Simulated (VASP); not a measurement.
Computed with vdW-DF2, VASP's PBE PAW potentials (set 64) (plane waves; VASP).

Input for VASP

**KPOINTS**
```
k-points along high-symmetry lines
10
Line-mode
Reciprocal
  0.000000   0.000000   0.000000 ! GAMMA
  0.000000   0.500000   0.000000 ! M

  0.000000   0.500000   0.000000 ! M
 -0.333333   0.666667   0.000000 ! K

 -0.333333   0.666667   0.000000 ! K
  0.000000   0.000000   0.000000 ! GAMMA

  0.000000   0.000000   0.000000 ! GAMMA
  0.000000   0.000000   0.500000 ! A

  0.000000   0.000000   0.500000 ! A
  0.000000   0.500000   0.500000 ! L

  0.000000   0.500000   0.500000 ! L
 -0.333333   0.666667   0.500000 ! H

 -0.333333   0.666667   0.500000 ! H
  0.000000   0.000000   0.500000 ! A

  0.000000   0.500000   0.500000 ! L
  0.000000   0.500000   0.000000 ! M

 -0.333333   0.666667   0.500000 ! H
 -0.333333   0.666667   0.000000 ! K
```

### POSCAR
```
Be
1
    1.1302849213    -1.9577107428     0.0000000000
    1.1302849213     1.9577107428     0.0000000000
    0.0000000000     0.0000000000     3.5402794016
Be
2
Direct
  0.3333330000   0.6666670000   0.2500000000
  0.6666670000   0.3333330000   0.7500000000
```

**INCAR**
```
AGGAC  =  0.0
ALGO  =  Normal
EDIFF  =  1E-7
ENCUT  =  520
GGA  =  ML
ICHARG  =  11
ISMEAR  =  0
LASPH  =  T
LCHARG  =  F
LORBIT  =  11
LREAL  =  F
LUSE_VDW  =  T
LWAVE  =  F
NELM  =  100
PREC  =  Accurate
SIGMA  =  0.05
SYSTEM  =  Be
ZAB_VDW  =  -1.8867
```

POTCAR, in this order: Be (PBE.64 set). Program: vasp_std. Read from the step before: CHGCAR.

The run wrote:

### OSZICAR
```
       N       E                     dE             d eps       ncg     rms          rms(c)
DAV:   1    -0.136371544441E+00   -0.13637E+00   -0.18340E+03  1086   0.544E+02
DAV:   2    -0.494707484563E+01   -0.48107E+01   -0.46128E+01  1722   0.630E+01
DAV:   3    -0.497964357684E+01   -0.32569E-01   -0.30589E-01  1302   0.455E+00
DAV:   4    -0.497969440113E+01   -0.50824E-04   -0.50817E-04  1614   0.158E-01
DAV:   5    -0.497969450314E+01   -0.10201E-06   -0.10268E-06  1272   0.346E-03
DAV:   6    -0.497969450457E+01   -0.14300E-08   -0.57525E-09  1614   0.201E-04
   1 F= -.49796945E+01 E0= -.49782540E+01  d E =-.288108E-02
```

OUTCAR:
```
 val. band max:        5.9693475663   @ k =  -0.3333   0.6667   0.0000

 cond. band min:       6.2168236643   @ k =   0.0000   0.3889   0.0000



 k-point     1 :       0.0000    0.0000    0.0000
  band No.  band energies     occupation
      1      -4.2934      2.00000
      2       2.6114      2.00000
      3       8.3166      0.00000
      4      22.7146      0.00000
      5      22.7146      0.00000
      6      25.6095      0.00000

 k-point     2 :       0.0000    0.0556    0.0000
  band No.  band energies     occupation
      1      -4.2052      2.00000
      2       2.7275      2.00000
      3       8.3391      0.00000
      4      22.0245      0.00000
      5      22.1855      0.00000
      6      25.6182      0.00000

 k-point     3 :       0.0000    0.1111    0.0000
  band No.  band energies     occupation
      1      -3.9407      2.00000
      2       3.0757      2.00000
      3       8.4003      0.00000
      4      20.3146      0.00000
      5      21.1057      0.00000
      6      25.5735      0.00000

 k-point     4 :       0.0000    0.1667    0.0000
  band No.  band energies     occupation
      1      -3.4994      2.00000
      2       3.6545      2.00000
      3       8.4739      0.00000
      4      18.1839      0.00000
      5      19.9479      0.00000
      6      25.2993      0.00000

 k-point     5 :       0.0000    0.2222    0.0000
  band No.  band energies     occupation
      1      -2.8813      2.00000
      2       4.4614      2.00000
      3       8.4845      0.00000
      4      16.0818      0.00000
      5      18.8778      0.00000
      6      23.9566      0.00000

 k-point     6 :       0.0000    0.2778    0.0000
  band No.  band energies     occupation
      1      -2.0878      2.00000
      2       5.4916      2.00000
      3       8.2482      0.00000
      4      14.3855      0.00000
      5      17.9611      0.00000
      6      21.6523      0.00000

...
```

The density is held fixed in this step, so its total energy and stress have no physical meaning.

The crystal is Be in the hcp structure. It was relaxed first. It is a metal: band 2 is filled at Γ and crosses the Fermi level on the way to M. The "val. band max" and "cond. band min" in OUTCAR are only the highest filled and lowest empty levels at the sampled points, so their difference is no band gap.
